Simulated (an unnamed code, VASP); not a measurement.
## Cross-check of AlAs between VASP and the unnamed code

Aim: how closely do two programs agree when they are given the same cell, functional and k mesh? The cell is generated by rule, not measured, and may not be a known phase. Of the first pair: The structure shown is the start of the unnamed-code relaxation below; VASP solves that cell, so the two are compared at the walk's first step.

Method: plane waves, with VASP 6.6.1 beside it; PBE, in the unnamed code.

### 1. The starting structure

It takes space group R3m (No. 160, trigonal). The conventional cell has a = 3.896 Å, b = 3.896 Å, c = 10.192 Å, α = 90.00°, β = 90.00°, γ = 120.00°. Al has 4 As at 2.40 to 2.55 Å nearest. Nearest to As lie 4 Al at 2.40 to 2.55 Å. Farther neighbours are not listed.

### 2. The unnamed code: relaxation, PBE

The unnamed code runs on its default PAW (the set named soft_2) files.

The two programs are compared at the cell with which this relaxation starts, whose forces are those of its first step.

input.yaml

```yaml
crystal:
  lattice:
    - [3.896, 0.0, 0.0]
    - [-1.948, 3.3740349731, 0.0]
    - [0.0, 0.0, 10.19165849]
  atoms:
    - { symbol: Al, position: [0.0, 0.0, 0.0] }
    - { symbol: As, position: [0.0, 0.0, 0.25] }
    - { symbol: Al, position: [0.3333333333, 0.6666666667, 0.3333333333] }
    - { symbol: As, position: [0.3333333333, 0.6666666667, 0.5833333333] }
    - { symbol: Al, position: [0.6666666667, 0.3333333333, 0.6666666667] }
    - { symbol: As, position: [0.6666666667, 0.3333333333, 0.9166666667] }
kpoints:
  mp_grid: { grid: [8, 8, 4] }
scf:
  occupations: { method: fixed }
  max_iter: 120
hamiltonian:
  xc: pbe
output: {}
relax:
  f_tol: 0.01
  max_steps: 40
  cell: { fix: [a, b, angles] }
```

On the command line:

```console
> dft run input.yaml --threads 4 --pin off --max-ram 8192MiB --backend cpu --events-out ev --progress --plain --runs-dir out
```

Numbers of over 12 decimals in the logs are rounded to 6 here.

The program printed:

```text
Engine: dft, aarch64-unknown-linux-gnu
Pseudopotentials: kind: paw
Pseudopotential: Al, paw, valence charge 3, recommended cutoff 420 eV (normal), Al.paw
Pseudopotential: As, paw, valence charge 15, recommended cutoff 420 eV (normal), As.paw
Functional definition: PBE
  parameter kappa = 0.804
  parameter beta = 0.066725
  exchange = pbe_x(kappa = kappa, mu = beta*pi^2/3)
  correlation = pbe_c(beta = beta)
Crystal: 6 atoms, lattice volume = 133.972 Å³
Basis set: ecut = 420 eV, 2639 PW (Γ), exchange–correlation on 54×54×144 points (8 copies of the dense FFT grid, shifted against one another)
Bands: 33, of which v1, the nominal top of the filled ones, is band 27 counted from 1 (26 counted from 0)
Symmetry: 18 space group operations
Space group: R3m (ITA 160), of the structure as read, at distance tolerance 5.1e-5 Å
k-points: 35 of 256 (time reversal used)
Non-local potential: Al, projectors of the file, l = 0: 2, l = 1: 2, l = 2: 1
Non-local potential: As, projectors of the file, l = 0: 2, l = 1: 2, l = 2: 3, l = 3: 1
PAW form: soft (Blöchl's): semilocal exchange-correlation on the pseudo side does not see the compensation charge
PAW one-centre angular grid: Al, 110 points (default); XC on 64 Gauss nodes
PAW one-centre angular grid: As, 590 points (default); XC on 64 Gauss nodes
Initial density: superposition of atomic densities (neutral atoms: chi_scale 0, normalization atom), corrected by the library's trained network
Initial wavefunctions: pseudopotential atomic-orbital guess
Functional: x = pbe(κ = 0.804, μ = 0.219515), c = pbe(β = 0.066725)
SCF iter   1: F=—  HF=-16183.578811 eV  |F-HF|=—  |Δ(HF+E_count)|=         —  Δρ=1.51e-3  dr2=5.45e-3  ethr=1.77e-3  ⟨swp⟩=4.8  Hψ=4201  notcnv=0  defer=103
preconditioner: auto → Resta (q_TF=auto, 2.345 Å⁻¹)  ε∞=4.4  [insulator: Δε(μ)=1.238 eV  Ē_g=8.465 eV  n_scr=36 (ndim 8)  ℏωp=15.7 eV  f_vac=0.004  ε∞_Penn≈4.4]
SCF iter   2: F=—  HF=-16183.577135 eV  |F-HF|=—  |Δ(HF+E_count)|=   1.68e-3  Δρ=7.87e-4  dr2=1.51e-3  ethr=1.01e-5  ⟨swp⟩=2.1  Hψ=1581  notcnv=0  defer=135
SCF iter   3: F=—  HF=-16183.576969 eV  |F-HF|=—  |Δ(HF+E_count)|=   1.66e-4  Δρ=1.68e-4  dr2=4.90e-5  ethr=2.80e-6  ⟨swp⟩=2.0  Hψ=1587  notcnv=0  defer=99
automatic band count: iteration 3 solves 32 bands in place of 33: the levels show a gap, and the empty bands left out lie too high to hold charge; the band table lists the bands solved (type scf.n_extra_bands for more)
SCF iter   4: F=—  HF=-16183.576943 eV  |F-HF|=—  |Δ(HF+E_count)|=   2.59e-5  Δρ=7.96e-5  dr2=1.70e-5  ethr=9.07e-8  ⟨swp⟩=2.0  Hψ=2041  notcnv=0  defer=48
SCF iter   5: F=—  HF=-16183.576935 eV  |F-HF|=—  |Δ(HF+E_count)|=   7.89e-6  Δρ=3.07e-5  dr2=1.89e-6  ethr=3.16e-8  ⟨swp⟩=2.0  Hψ=2041  notcnv=0  defer=44
SCF iter   6: F=—  HF=-16183.576938 eV  |F-HF|=—  |Δ(HF+E_count)|=   2.46e-6  Δρ=8.06e-6  dr2=7.80e-8  ethr=1.85e-10  ⟨swp⟩=3.0  Hψ=4518  notcnv=0
SCF iter   7: F=-16183.576938 eV  HF=-16183.576938 eV  |F-HF|=3.29e-9  |Δ(HF+E_count)|=   9.38e-8  Δρ=1.09e-6  dr2=1.48e-9  ethr=1.44e-10  ⟨swp⟩=4.0  Hψ=3788  notcnv=0
SCF 1 converged in 7 iterations: F = -16183.576938 eV  dr2 = 1.48e-9
  greatest PAW one-centre occupation: 0.999 electrons in one spin orbital (limit 2), on the As atom at site 5 (counted from 0), in its partial waves of l = 2
relax step   1: F+E_penalty+E_count = -16183.57693777 eV  Δ(F+E_penalty+E_count) = +0.000e0 eV  max|allowed force component| = 5.476e-1 eV/Å  Δτ_max = 0.0000 Å  P = +4.291 GPa  Ω = 133.972 Å³  fix = [a, b, alpha, beta, gamma]  reactions: a +7.620, b +7.620 GPa  (7 SCF iters, dr2 threshold 1.00e-7 eV, accepted)
[...]
relax step   2: F+E_penalty+E_count = -16183.63373679 eV  Δ(F+E_penalty+E_count) = -5.680e-2 eV  max|allowed force component| = 1.087e-1 eV/Å  Δτ_max = 0.0240 Å  P = +4.452 GPa  Ω = 133.017 Å³  energy of the carried Pulay correction = +1.822e-4 eV  fix = [a, b, alpha, beta, gamma]  reactions: a +6.827, b +6.827 GPa  (5 SCF iters, dr2 threshold 6.00e-7 eV, accepted)
[...]
relax step   3: F+E_penalty+E_count = -16183.63559783 eV  Δ(F+E_penalty+E_count) = -1.861e-3 eV  max|allowed force component| = 1.459e-2 eV/Å  Δτ_max = 0.0066 Å  P = +4.370 GPa  Ω = 133.027 Å³  energy of the carried Pulay correction = +1.803e-4 eV  fix = [a, b, alpha, beta, gamma]  reactions: a +6.545, b +6.545 GPa  (4 SCF iters, dr2 threshold 6.00e-7 eV, accepted)
[...]
relax step   4: F+E_penalty+E_count = -16183.63563526 eV  Δ(F+E_penalty+E_count) = -3.744e-5 eV  max|allowed force component| = 1.401e-4 eV/Å  Δτ_max = 0.0008 Å  P = +4.388 GPa  Ω = 133.012 Å³  energy of the carried Pulay correction = +1.832e-4 eV  fix = [a, b, alpha, beta, gamma]  reactions: a +6.582, b +6.582 GPa  (4 SCF iters, dr2 threshold 1.33e-8 eV, accepted)
[...]
relax step   5: F+E_penalty+E_count = -16183.63547252 eV  Δ(F+E_penalty+E_count) = +1.627e-4 eV  max|allowed force component| = 1.341e-4 eV/Å  Δτ_max = 0.0000 Å  P = +4.385 GPa  Ω = 133.012 Å³  fix = [a, b, alpha, beta, gamma]  reactions: a +6.582, b +6.582 GPa  stress off target by 6.89e-3 GPa on what of the cell is left free  SCF on the basis re-selected at this cell (its energy is not comparable with the rows above)  (4 SCF iters)
basis re-selected at this cell: Δ(F+E_penalty+E_count) = +1.627e-4 eV, ΔP = -0.002 GPa vs the last step (what re-selecting the basis moved, of the pressure what is left beyond the Pulay correction that the steps carried, after the strain that the cell walked since its last selection, with what the two solves' SCF thresholds leave and, on support functions, any second-order correction that the steps lacked; it is no m [...]
SCF converged after 4 iterations
Free energy (F): -16183.635473 eV
Harris-Foulkes:  -16183.635473 eV  (|F-HF|=4.00e-11)
Internal energy: -16183.635473 eV  (E = F + TS)
E sigma→0 (E₀):  -16183.635473 eV
Fermi energy:    6.818242 eV
--- Per-component energies (eV) ---
  E_band       = -786.261876
  E_kinetic    = 382.384144
  E_local      = -6289.940093  (includes V_loc(G=0)·N_el)
  E_nonlocal   = -1979.644618
  E_hartree    = 3372.278547
  E_xc         = -358.212506
  E_vxc        = -326.521901  (∫ρ·V_xc dr)
  E_paw        = -6909.215083  (= ΣΔE_a)
  E_vpaw       = 682.903509  (= ΣTr[D̂ρ^β])
  E_aug_tail   = 0.000018  (compensation charges beyond the density's cutoff)
  E_ewald      = -4401.285881
  E_smearing   = -0.000000  (= −TS)
  E_closure    = 0.000000  (closes the sum)
  Σ components = -16183.635473   (vs F -16183.635473, Δ=0.00e0)
--- Forces (eV/Å), atoms counted from 1 ---
  atom   1  Al     0.00000000    -0.00000000    -0.00013294
  atom   2  As    -0.00000000     0.00000000     0.00013524
  atom   3  Al     0.00000000    -0.00000000    -0.00013294
  atom   4  As    -0.00000000     0.00000000     0.00013524
  atom   5  Al     0.00000000    -0.00000000    -0.00013294
  atom   6  As     0.00000000     0.00000000     0.00013524
  max |Σ_I F_I| component: 6.91e-6 eV/Å
--- Stress (GPa, compression-positive) ---
        6.581555       0.000000       0.000000
        0.000000       6.581555      -0.000000
        0.000000      -0.000000      -0.006890
  P = ⅓ Tr σ = 4.3854 GPa (43.854 kbar)
--- Relaxed structure (4 steps of the walk, 4 accepted, 1 SCFs on fresh bases) ---
  F+E_penalty+E_count = -16183.63547252 eV   max|allowed force component| = 1.341e-4 eV/Å   (the final SCF, on the basis selected at the relaxed cell)
  cell:  # Å, volume = 133.0119 Å³
    - [3.896000, 0, 0]
    - [-1.948000, 3.374035, 0]
    - [0, 0, 10.118639]
  atoms:
    - { symbol: Al, position: [-5.67142010483374e-19, 0, 0.00292919] }
    - { symbol: As, position: [5.67142010483374e-19, 0, 0.247071] }
    - { symbol: Al, position: [0.333333, 0.666667, 0.336263] }
    - { symbol: As, position: [0.333333, 0.666667, 0.580404] }
    - { symbol: Al, position: [0.666667, 0.333333, 0.669596] }
    - { symbol: As, position: [0.666667, 0.333333, 0.913737] }
```

The job ended after 10 s (4 threads of Arm Neoverse V2, shared host; peak memory 0.46 GiB).

### 3. VASP: single point, PBE, start cell, pair 1

The same cell, functional and mesh now go to VASP, with its own data sets.

Lines of VASP's logs that name or quote its potential files are left out.

INCAR

```
SYSTEM = AlAs
PREC = Accurate
ENCUT = 400
EDIFF = 1E-06
NELM = 120
ISMEAR = 0
SIGMA = 0.01
LREAL = .FALSE.
ALGO = Normal
GGA = PE
NBANDS = 18
LORBIT = 11
LWAVE = .FALSE.
LCHARG = .FALSE.
ISIF = 2
LASPH = .TRUE.
GGA_COMPAT = .FALSE.
EFERMI = MIDGAP
KPAR = 2
```

POSCAR

```
AlAs
1.0
    3.8960000000      0.0000000000      0.0000000000
   -1.9480000000      3.3740350000      0.0000000000
    0.0000000000      0.0000000000     10.1916580000
Al As
3 3
Direct
    0.0000000000      0.0000000000      0.0000000000
    0.3333333333      0.6666666667      0.3333333333
    0.6666666667      0.3333333333      0.6666666667
    0.0000000000      0.0000000000      0.2500000491
    0.3333333333      0.6666666667      0.5833333824
    0.6666666667      0.3333333333      0.9166667157
```

KPOINTS

```
Automatic mesh
0
Gamma
8 8 4
0 0 0
```

The projector-augmented-wave data sets are Al and As (PBE family, release 64).

On the command line:

```console
> mpirun -np 2 vasp_std
```

The program printed:

```text
[banner, memory and clock lines left out]
running    2 mpi-ranks, on    1 nodes
 distrk:  each k-point on    1 cores,    2 groups
 distr:  one band on    1 cores,    1 groups

 POSCAR found type information on POSCAR AlAs
 POSCAR found :  2 types and       6 ions
 LDA part: xc-table for (Slater+PW92), standard interpolation
 POSCAR, INCAR and KPOINTS ok, starting setup
 FFT: planning ... GRIDC
 FFT: planning ... GRID_SOFT
 FFT: planning ... GRID
 WAVECAR not read
 entering main loop
       N       E                     dE             d eps       ncg     rms          rms(c)
DAV:   1     0.610479505516E+02    0.61048E+02   -0.75720E+03  1260   0.843E+02
DAV:   2    -0.237547096346E+02   -0.84803E+02   -0.82096E+02  1670   0.142E+02
DAV:   3    -0.285561936311E+02   -0.48015E+01   -0.47879E+01  1604   0.359E+01
DAV:   4    -0.286079859603E+02   -0.51792E-01   -0.51771E-01  1694   0.428E+00
DAV:   5    -0.286089134064E+02   -0.92745E-03   -0.92742E-03  1850   0.553E-01    0.573E+00
DAV:   6    -0.279985985840E+02    0.61031E+00   -0.97861E-01  1384   0.394E+00    0.333E+00
DAV:   7    -0.278857315405E+02    0.11287E+00   -0.55337E-01  1568   0.308E+00    0.105E+00
DAV:   8    -0.278861223717E+02   -0.39083E-03   -0.32057E-02  1376   0.898E-01    0.197E-01
DAV:   9    -0.278866730239E+02   -0.55065E-03   -0.13625E-03  1628   0.217E-01    0.838E-02
DAV:  10    -0.278869570693E+02   -0.28405E-03   -0.36679E-04  1420   0.111E-01    0.141E-02
DAV:  11    -0.278869675730E+02   -0.10504E-04   -0.30714E-05  1700   0.288E-02    0.980E-03
DAV:  12    -0.278869683278E+02   -0.75477E-06   -0.63057E-06  1498   0.131E-02
   1 F= -.27886968E+02 E0= -.27886968E+02  d E =0.000000E+00
```

(Continued in part 2 of 2.)

[Lines on the potential files, build, host, timing and source positions are cut from VASP's logs without a mark.]

[Logs are printed without paths, hosts, clocks, repeated set-up lines and the standing remarks that a program may print on its own settings, such as how far it seeks lower states.]

[Hosts, paths, dates, database ids (printed as entryN), source tags and the programs' standing remarks are cut or masked in the printed files.]

[VASP runs that did not converge can be left out without a line of their own.]
